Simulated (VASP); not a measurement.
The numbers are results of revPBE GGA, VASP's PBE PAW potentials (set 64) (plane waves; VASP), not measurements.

VASP input:

### INCAR
```
# general
SYSTEM  = Zr
PREC    = Accurate
ENCUT   = 520
LREAL   = .FALSE.
LASPH   = .TRUE.
ICHARG  = 11

# electronic loop
EDIFF   = 1E-7
NELM    = 100
ALGO    = Normal
LMAXMIX = 4

# smearing
ISMEAR  = 0
SIGMA   = 0.05

# functional
GGA     = RE

# output
LWAVE   = .FALSE.
LCHARG  = .FALSE.
LORBIT  = 11
```

### POSCAR
```
Zr
1
    1.6255383889    -2.8155150239     0.0000000000
    1.6255383889     2.8155150239     0.0000000000
    0.0000000000     0.0000000000     5.2036148484
Zr
2
Direct
  0.3333330000   0.6666670000   0.2500000000
  0.6666670000   0.3333330000   0.7500000000
```

**KPOINTS**
```
k-points along high-symmetry lines
10
Line-mode
Reciprocal
  0.000000   0.000000   0.000000 ! GAMMA
  0.000000   0.500000   0.000000 ! M

  0.000000   0.500000   0.000000 ! M
 -0.333333   0.666667   0.000000 ! K

 -0.333333   0.666667   0.000000 ! K
  0.000000   0.000000   0.000000 ! GAMMA

  0.000000   0.000000   0.000000 ! GAMMA
  0.000000   0.000000   0.500000 ! A

  0.000000   0.000000   0.500000 ! A
  0.000000   0.500000   0.500000 ! L

  0.000000   0.500000   0.500000 ! L
 -0.333333   0.666667   0.500000 ! H

 -0.333333   0.666667   0.500000 ! H
  0.000000   0.000000   0.500000 ! A

  0.000000   0.500000   0.500000 ! L
  0.000000   0.500000   0.000000 ! M

 -0.333333   0.666667   0.500000 ! H
 -0.333333   0.666667   0.000000 ! K
```

POTCAR, in this order: Zr_sv (PBE.64 set). Program: vasp_std. Read from the step before: CHGCAR.

What VASP printed:

File OSZICAR:
```
       N       E                     dE             d eps       ncg     rms          rms(c)
DAV:   1     0.221832967690E+03    0.22183E+03   -0.13666E+04  2880   0.148E+03
DAV:   2    -0.158071765433E+01   -0.22341E+03   -0.22155E+03  3592   0.415E+02
DAV:   3    -0.161078708305E+02   -0.14527E+02   -0.14412E+02  5568   0.780E+01
DAV:   4    -0.163960452143E+02   -0.28817E+00   -0.28805E+00  3056   0.122E+01
DAV:   5    -0.164059469022E+02   -0.99017E-02   -0.99011E-02  4616   0.142E+00
DAV:   6    -0.164060023457E+02   -0.55443E-04   -0.55444E-04  3320   0.138E-01
DAV:   7    -0.164060036286E+02   -0.12830E-05   -0.12834E-05  4776   0.157E-02
DAV:   8    -0.164060036387E+02   -0.10103E-07   -0.10085E-07  3120   0.193E-03
   1 F= -.16406004E+02 E0= -.16404517E+02  d E =-.297383E-02
```

### OUTCAR
```
 val. band max:        8.8570693492   @ k =  -0.1852   0.3704   0.5000

 cond. band min:       8.8883009160   @ k =   0.0000   0.0000   0.3333



 k-point     1 :       0.0000    0.0000    0.0000
  band No.  band energies     occupation
      1     -40.1014      2.00000
      2     -39.9640      2.00000
      3     -18.5797      2.00000
      4     -17.7689      2.00000
      5     -17.7689      2.00000
      6     -17.6576      2.00000
      7     -17.6408      2.00000
      8     -17.6408      2.00000
      9       3.1952      2.00000
     10       5.8380      2.00000
     11       9.6807      0.00000
     12       9.6807      0.00000
     13       9.7713      0.00000
     14       9.8383      0.00000
     15      10.3405      0.00000
     16      10.3405      0.00000

 k-point     2 :       0.0000    0.0556    0.0000
  band No.  band energies     occupation
      1     -40.0981      2.00000
      2     -39.9626      2.00000
      3     -18.5710      2.00000
      4     -17.7885      2.00000
      5     -17.7753      2.00000
      6     -17.6613      2.00000
      7     -17.6612      2.00000
      8     -17.6434      2.00000
      9       3.2802      2.00000
     10       5.9167      2.00000
     11       9.4152      0.00000
     12       9.6713      0.00000
     13       9.7590      0.00000
     14       9.9887      0.00000
     15      10.2651      0.00000
     16      10.4140      0.00000

 k-point     3 :       0.0000    0.1111    0.0000
  band No.  band energies     occupation
      1     -40.0888      2.00000
      2     -39.9587      2.00000
      3     -18.5452      2.00000
      4     -17.8453      2.00000
      5     -17.7936      2.00000
      6     -17.7196      2.00000
      7     -17.6723      2.00000
      8     -17.6513      2.00000
      9       3.5285      2.00000
     10       6.1387      2.00000
     11       9.0525      0.00000
     12       9.2441      0.00000
     13       9.9914      0.00000
     14      10.0332      0.00000
...
```

The density is held fixed in this step, so its total energy and stress have no physical meaning.

The printed val. band max and cond. band min are only the highest filled and lowest empty levels among the k-points on the path. The small step between them is not a band gap: Zr is a metal.

The solid is elemental Zr in the hcp structure. It was relaxed first.
